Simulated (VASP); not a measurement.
Set up this calculation in VASP 6.6.1, as the native input.

* Task: relaxation of cell and atoms
* Functional: PBE
* Potentials or basis: VASP PAW PBE potentials, release 64 (Tl_d, B)
* Cutoff: 600 eV
* k mesh: 8 × 8 × 8
* Occupations: fermi-dirac, width 0.05 eV
* Spin: no spin polarisation
* Further INCAR settings: ALGO = Normal; EDIFF = 1e-06; IBRION = 2; EDIFFG = -0.02; NSW = 60; ISIF = 3

The structure of TlB lies in POSCAR:

```
TlB
1.0
    0.0000000000      2.9122838200      2.9122838200
    2.9122838200      0.0000000000      2.9122838200
    2.9122838200      2.9122838200      0.0000000000
Tl B
1 1
Direct
    0.7500000000      0.7500000000      0.7500000000
    0.0000000000      0.0000000000      0.0000000000
```

The cell was built by a generator and needn't be a form met in nature.

One way to write it, as run:

INCAR

```
SYSTEM = TlB
PREC = Accurate
ENCUT = 600
EDIFF = 1E-6
ISMEAR = -1
SIGMA = 0.05
LREAL = .FALSE.
LASPH = .TRUE.
NELM = 60
ALGO = Normal
ISIF = 3
LWAVE = .FALSE.
LCHARG = .FALSE.
GGA = PE
IBRION = 2
NSW = 60
EDIFFG = -0.02
PSTRESS = 0
```

KPOINTS

```
Automatic mesh
0
G
  8 8 8
  0 0 0
```

Potentials or basis: VASP PAW PBE potentials, release 64 (Tl_d, B).

The run is started by

```sh
$ cat potpaw_PBE.64/Tl_d/POTCAR potpaw_PBE.64/B/POTCAR > POTCAR
$ mpirun -np 1 vasp_std > vasp.out
```

It gave:

```yaml
Relaxed_volume: 20.60 Å³/atom
Relaxed_cell: a = 3.877 Å, b = 3.877 Å, c = 3.877 Å, α = 60.00°, β = 60.00°, γ = 60.00°
Space_group_after_relaxing_to_0.05_Å: F-43m (No. 216)
Energy_gained_by_relaxing: 97.9 meV/atom
Ionic_steps: 4
Pressure_after_relaxing: 0.1 GPa
Band_gap_on_the_k_mesh: none (metal or under the smearing width)
```

Caveat: the volume moved by over 15 % at a fixed basis, so the end points are rough.

Run time: 59 s on 1 thread of Intel(R) Xeon(R) 6975P-C (Granite Rapids) (shared host), peak memory 0.22 GiB.
